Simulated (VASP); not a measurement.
Here is a VASP 6.6.1 calculation.

INCAR

```
SYSTEM = GeClF
ALGO = Normal ; EDIFF = 1E-6
ENCUT = 520 ; GGA = PE
ISIF = 2 ; ISMEAR = 0
LASPH = .TRUE. ; LCHARG = .FALSE.
LREAL = .FALSE. ; LWAVE = .FALSE.
NBANDS = 21 ; NELM = 60
PREC = Accurate ; SIGMA = 0.01
```

The input KPOINTS:

```
k-points
0
G
  1 1 1
  0 0 0
```

The input POSCAR:

```
GeClF
1.0
   11.0000000000      0.0000000000      0.0000000000
    0.0000000000     12.0000000000      0.0000000000
    0.0000000000      0.0000000000     10.0000000000
F Ge Cl
1 1 1
Direct
    0.5146740000      0.6239950000      0.5398320000
    0.4387860000      0.5128980000      0.4706430000
    0.5666070000      0.3817010000      0.5319690000
```

Potentials or basis: VASP PAW PBE potentials, release 64 (F, Ge_d, Cl).

The run is started by

```console
$ cat potpaw_PBE.64/F/POTCAR potpaw_PBE.64/Ge_d/POTCAR potpaw_PBE.64/Cl/POTCAR > POTCAR
$ mpirun -np 1 vasp_gam > vasp.out
```

Task: Estimate the gap between the frontier levels.

Result: 3.76 eV.

Task: Estimate the largest force.

Result: 1.555 eV/Å.

Forces in eV/Å, atoms in the order of the input:
```
F    0.696  1.254  0.600
Ge  -0.761 -1.097 -0.617
Cl   0.065 -0.157  0.017
```

The PBE single point behind this (3 atoms in its input) took 2.1 min on one MPI rank of AMD EPYC 7R13 (Zen 3). The host was shared, so the time is rough.
